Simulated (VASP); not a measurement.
Method: PBE GGA with D4 dispersion, VASP's PBE PAW potentials (set 64) (plane waves; VASP).

A VASP calculation is set up with these files.

**INCAR**
```
LWAVE = F
EDIFFG = -0.01   # ionic stop
LCHARG = F
ENCUT = 520   # plane-wave cut-off (eV)
IVDW = 13   # D4
GGA = PE   # PBE
ISMEAR = 0   # Gaussian
IBRION = 2   # conjugate gradients
LASPH = T
ISIF = 3
LMAXMIX = 6
NSW = 60
ALGO = Normal   # blocked Davidson
SIGMA = 0.05
SYSTEM = HgS
LREAL = F   # projection in real space or not
EDIFF = 1E-6   # SCF stop (eV)
PREC = Accurate
NELM = 100   # most electronic steps
```

**KPOINTS**
```
Automatic mesh
0
Gamma
7 7 7
0 0 0
```

### POSCAR
```
HgS
1
    0.0000000000     2.9250000000     2.9250000000
    2.9250000000     0.0000000000     2.9250000000
    2.9250000000     2.9250000000     0.0000000000
Hg S
1 1
Direct
  0.0000000000   0.0000000000   0.0000000000
  0.2500000000   0.2500000000   0.2500000000
```

POTCAR, in this order: Hg S (PBE.64 set). Program: vasp_std.

The resulting files:

**OUTCAR**
```
 ion  position               nearest neighbor table
   1  0.000  0.000  0.000-   2 2.53   2 2.53   2 2.53   2 2.53
   2  0.250  0.250  0.250-   1 2.53   1 2.53   1 2.53   1 2.53
  LATTYP: Found a face centered cubic cell.
 ALAT       =     5.8500000000
 Subroutine PRICEL returns:
 Original cell was already a primitive cell.
 Subroutine GETGRP returns: Found 24 space group operations
The static configuration has the point symmetry T_d .
The dynamic configuration has the point symmetry T_d .
 Subroutine INISYM returns: Found 24 space group operations
 Subroutine IBZKPT returns following result:
 Found     20 irreducible k-points:

 Following reciprocal coordinates:
            Coordinates               Weight
  0.000000  0.000000  0.000000      1.000000
  0.142857  0.000000  0.000000      8.000000
  0.285714  0.000000  0.000000      8.000000
  0.428571  0.000000  0.000000      8.000000
  0.142857  0.142857  0.000000      6.000000
  0.285714  0.142857  0.000000     24.000000
  0.428571  0.142857  0.000000     24.000000
 -0.428571  0.142857  0.000000     24.000000
 -0.285714  0.142857  0.000000     24.000000
 -0.142857  0.142857  0.000000     12.000000
  0.285714  0.285714  0.000000      6.000000
  0.428571  0.285714  0.000000     24.000000
 -0.428571  0.285714  0.000000     24.000000
 -0.285714  0.285714  0.000000     12.000000
  0.428571  0.428571  0.000000      6.000000
 -0.428571  0.428571  0.000000     12.000000
  0.428571  0.285714  0.142857     24.000000
 -0.428571  0.285714  0.142857     48.000000
 -0.428571  0.428571  0.142857     24.000000
 -0.285714  0.428571  0.142857     24.000000
   k-points           NKPTS =     20   k-points in BZ     NKDIM =     20   number of bands    NBANDS=     13
   number of dos      NEDOS =    301   number of ions     NIONS =      2
   total plane-waves  NPLWV =  32768
   dimension x,y,z NGX =    32 NGY =   32 NGZ =   32
   dimension x,y,z NGXF=    64 NGYF=   64 NGZF=   64
   ions per type =               1   1
   PREC   = accura    normal or accurate (medium, high low for compatibility)
   ISTART =      0    job   : 0-new  1-cont  2-samecut
   ICHARG =      2    charge: 1-file 2-atom 10-const
   ISPIN  =      1    spin polarized calculation?
   LNONCOLLINEAR =      F non collinear calculations
   LSORBIT =      F    spin-orbit coupling
   INIWAV =      1    electr: 0-lowe 1-rand  2-diag
   ENCUT  =  520.0 eV  38.22 Ry    6.18 a.u.   7.69  7.69  7.69*2*pi/ulx,y,z
   NELM   =    100;   NELMIN=  2; NELMDL= -5     # of ELM steps
   EDIFF  = 0.1E-05   stopping-criterion for ELM
   LREAL  =      F    real-space projection
   NLSPLINE    = F    spline interpolate recip. space projectors
   LMAXMIX     =    6 max onsite mixed and CHGCAR
   VOSKOWN=      0    Vosko Wilk Nusair interpolation
   EDIFFG = -.1E-01   stopping-criterion for IOM
   NSW    =     60    number of steps for IOM
   NBLOCK =      1;   KBLOCK =     60    inner block; outer block
   IBRION =      2    ionic relax: 0-MD 1-quasi-New 2-CG
   NFREE  =      1    steps in history (QN), initial steepest desc. (CG)
   ISIF   =      3    stress and relaxation
   ISYM   =      2    0-nonsym 1-usesym 2-fastsym
   TEIN   =    0.0    initial temperature
   TEBEG  =    0.0;   TEEND  =   0.0 temperature during run
   SMASS  =  -3.00    Nose mass-parameter (am)
   PSTRESS=    0.0 pullay stress
   NELECT =      18.0000    total number of electrons
   EFERMI =   0.00;   METHOD = LEGACY
   ISMEAR =     0;   SIGMA  =   0.05  broadening in eV -4-tet -1-fermi 0-gaus
   IALGO  =     38    algorithm
   LDIAG  =      T    sub-space diagonalisation (order eigenvalues)
   IMIX   =      4    mixing-type and parameters
     AMIX     =   0.40;   BMIX     =  1.00
     AMIX_MAG =   1.60;   BMIX_MAG =  1.00
...
```

File OSZICAR:
```
       N       E                     dE             d eps       ncg     rms          rms(c)
DAV:   1     0.120757192271E+03    0.12076E+03   -0.90115E+03   520   0.127E+03
DAV:   2     0.911486139057E-01   -0.12067E+03   -0.11315E+03   580   0.290E+02
DAV:   3    -0.491116780231E+01   -0.50023E+01   -0.49805E+01   630   0.623E+01
DAV:   4    -0.495004586750E+01   -0.38878E-01   -0.38872E-01   580   0.565E+00
DAV:   5    -0.495065080731E+01   -0.60494E-03   -0.60494E-03   625   0.692E-01    0.111E+01
DAV:   6    -0.450898380366E+01    0.44167E+00   -0.93205E-01   770   0.152E+01    0.833E+00
DAV:   7    -0.450115638155E+01    0.78274E-02   -0.19866E-01   535   0.371E+00    0.368E+00
DAV:   8    -0.449913772377E+01    0.20187E-02   -0.23681E-02   570   0.232E+00    0.317E-01
DAV:   9    -0.449876912842E+01    0.36860E-03   -0.35999E-03   610   0.105E+00    0.115E-01
DAV:  10    -0.449877018154E+01   -0.10531E-05   -0.29907E-04   560   0.250E-01    0.659E-02
DAV:  11    -0.449877516516E+01   -0.49836E-05   -0.28476E-05   595   0.451E-02    0.695E-02
DAV:  12    -0.449877532715E+01   -0.16199E-06   -0.53314E-06   545   0.206E-02
   1 F= -.51642781E+01 E0= -.51641657E+01  d E =-.516428E+01
       N       E                     dE             d eps       ncg     rms          rms(c)
DAV:   1    -0.501087907690E+01   -0.51210E+00   -0.99560E+00   530   0.421E+01    0.612E+00
DAV:   2    -0.460528392619E+01    0.40560E+00   -0.91753E-01   545   0.148E+01    0.236E+00
DAV:   3    -0.455541170375E+01    0.49872E-01   -0.12327E-01   550   0.412E+00    0.226E+00
DAV:   4    -0.454899194094E+01    0.64198E-02   -0.97718E-03   530   0.864E-01    0.489E-01
DAV:   5    -0.454829602408E+01    0.69592E-03   -0.21149E-03   635   0.726E-01    0.725E-02
DAV:   6    -0.454832780434E+01   -0.31780E-04   -0.30712E-04   530   0.190E-01    0.567E-02
DAV:   7    -0.454833768387E+01   -0.98795E-05   -0.80212E-06   575   0.233E-02    0.279E-02
DAV:   8    -0.454833810950E+01   -0.42563E-06   -0.59377E-06   535   0.359E-02
   2 F= -.51754036E+01 E0= -.51752911E+01  d E =-.111254E-01
       N       E                     dE             d eps       ncg     rms          rms(c)
DAV:   1    -0.458888646563E+01   -0.40549E-01   -0.10408E+00   530   0.133E+01    0.167E+00
DAV:   2    -0.454395931572E+01    0.44927E-01   -0.10647E-01   555   0.528E+00    0.622E-01
DAV:   3    -0.453918252730E+01    0.47768E-02   -0.15482E-02   540   0.139E+00    0.592E-01
DAV:   4    -0.453887556556E+01    0.30696E-03   -0.10230E-03   540   0.384E-01    0.785E-02
DAV:   5    -0.453882509728E+01    0.50468E-04   -0.33722E-04   640   0.299E-01    0.531E-02
DAV:   6    -0.453882972354E+01   -0.46263E-05   -0.38734E-05   565   0.826E-02    0.182E-02
DAV:   7    -0.453883044850E+01   -0.72496E-06   -0.40594E-07   380   0.632E-03
   3 F= -.51780693E+01 E0= -.51779569E+01  d E =-.137912E-01
       N       E                     dE             d eps       ncg     rms          rms(c)
DAV:   1    -0.453995592615E+01   -0.11262E-02   -0.51599E-03   530   0.940E-01    0.125E-01
DAV:   2    -0.453973331779E+01    0.22261E-03   -0.52463E-04   550   0.366E-01    0.460E-02
DAV:   3    -0.453970782303E+01    0.25495E-04   -0.75472E-05   545   0.991E-02    0.442E-02
DAV:   4    -0.453970384838E+01    0.39747E-05   -0.49996E-06   525   0.250E-02    0.632E-03
DAV:   5    -0.453970295577E+01    0.89261E-06   -0.16816E-06   348   0.215E-02
   4 F= -.51780698E+01 E0= -.51779574E+01  d E =-.137917E-01
```

File OUTCAR:
```
------------------------ aborting loop because EDIFF is reached ----------------------------------------
  Edisp (eV):   -0.63837
  FORCE on cell =-STRESS in cart. coord.  units (eV):
  Direction    XX          YY          ZZ          XY          YZ          ZX
  --------------------------------------------------------------------------------------
  Total      -0.01591    -0.01591    -0.01591    -0.00000    -0.00000    -0.00000
  in kB      -0.49001    -0.49001    -0.49001    -0.00000    -0.00000    -0.00000
  external pressure =       -0.49 kB  Pullay stress =        0.00 kB
  volume of cell :       52.03
      direct lattice vectors                 reciprocal lattice vectors
     0.000000000  2.962979512  2.962979512    -0.168749057  0.168749057  0.168749057
     2.962979512  0.000000000  2.962979512     0.168749057 -0.168749057  0.168749057
     2.962979512  2.962979512  0.000000000     0.168749057  0.168749057 -0.168749057
  FREE ENERGIE OF THE ION-ELECTRON SYSTEM (eV)
  ---------------------------------------------------
  free  energy   TOTEN  =        -5.1780698206 eV

  energy  without entropy=       -5.1778449482  energy(sigma->0) =       -5.17795738

 reached required accuracy - stopping structural energy minimisation
```
(Selected blocks of OUTCAR.)

CONTCAR:
```
HgS
   1.00000000000000
     0.0000000000000000    2.9629795121301825    2.9629795121301825
     2.9629795121301825    0.0000000000000000    2.9629795121301825
     2.9629795121301825    2.9629795121301825    0.0000000000000000
  Hg              S
     1     1
Direct
     0.0000000000000000    0.0000000000000000    0.0000000000000000
     0.2500000000000000    0.2500000000000000    0.2500000000000000
```

Energy and stress use the plane-wave basis of the starting cell.

The compound is HgS in the zinc blende structure, metacinnabar; cinnabar is the stable form. This run relaxes it. Symmetry was kept, so distortions that lower it aren't found.
